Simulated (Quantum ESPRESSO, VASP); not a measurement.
An input for Quantum ESPRESSO (LDA (PZ), GBRV 1.5 ultrasoft (LDA) pseudopotentials):

```
&CONTROL
 calculation = 'scf'
 prefix = 'run'
 outdir = './tmp'
 pseudo_dir = './'
 verbosity = 'high'
 tprnfor = .true.
 tstress = .true.
/
&SYSTEM
 ibrav = 0
 nat = 6
 ntyp = 2
 ecutwfc = 40
 ecutrho = 200
 occupations = 'fixed'
 nbnd = 20
/
&ELECTRONS
 conv_thr = 1e-8
/
ATOMIC_SPECIES
Be     9.0122  be_lda_v1.4.uspp.F.UPF
Cl    35.4500  cl_lda_v1.4.uspp.F.UPF
CELL_PARAMETERS {bohr}
  -5.0757457892     9.5105399407     4.9902621383
   5.0757457892    -9.5105399407     4.9902621383
   5.0757457892     9.5105399407    -4.9902621383
ATOMIC_POSITIONS {crystal}
Be    0.2500000000    0.2500000000    0.0000000000
Be    0.7500000000    0.7500000000    0.0000000000
Cl    0.6100600000    0.2949400000    0.9050000000
Cl    0.3899400000    0.7050600000    0.0950000000
Cl    0.8899400000    0.7949400000    0.6848800000
Cl    0.1100600000    0.2050600000    0.3151200000
K_POINTS {automatic}
6 6 6  0 0 0
```

Question: Write the VASP files for the same calculation.

Answer: One set of files that does it:

### INCAR
```
# general
SYSTEM  =  BeCl2
PREC    =  Accurate
ENCUT   =  300
LREAL   =  .FALSE.
LASPH   =  .TRUE.

# electronic loop
EDIFF   =  1E-6
NELM    =  100
ALGO    =  Normal

# smearing
ISMEAR  =  0
SIGMA   =  0.01

# ions
ISIF    =  2

# output
LWAVE   =  .FALSE.
LCHARG  =  .FALSE.
```

File POSCAR:
```
BeCl2
1
   -2.6859690000     5.0327610000     2.6407330000
    2.6859690000    -5.0327610000     2.6407330000
    2.6859690000     5.0327610000    -2.6407330000
Be Cl
2 4
Direct
  0.2500000000   0.2500000000   0.0000000000
  0.7500000000   0.7500000000   0.0000000000
  0.6100600000   0.2949400000   0.9050000000
  0.3899400000   0.7050600000   0.0950000000
  0.8899400000   0.7949400000   0.6848800000
  0.1100600000   0.2050600000   0.3151200000
```

### KPOINTS
```
Automatic mesh
0
G
 6 6 6
0 0 0
```

POTCAR, in this order: Be Cl (LDA.64 set). Program: vasp_std.

Both inputs were run and reached self-consistency, which says nothing on mesh or cut-off. Potentials, basis and cut-offs are each code's own, so they don't translate, and total energies aren't comparable.

Fixed occupations appear in VASP as a very narrow Gaussian smearing.

VASP's LDA is the Perdew-Zunger fit; the other code's may be Perdew-Wang, which differs slightly.

The structure comes from a computed database's BeCl2 entry (Ibam), a phase known from measurement. The cell was not relaxed at this level, and it may have been scaled.
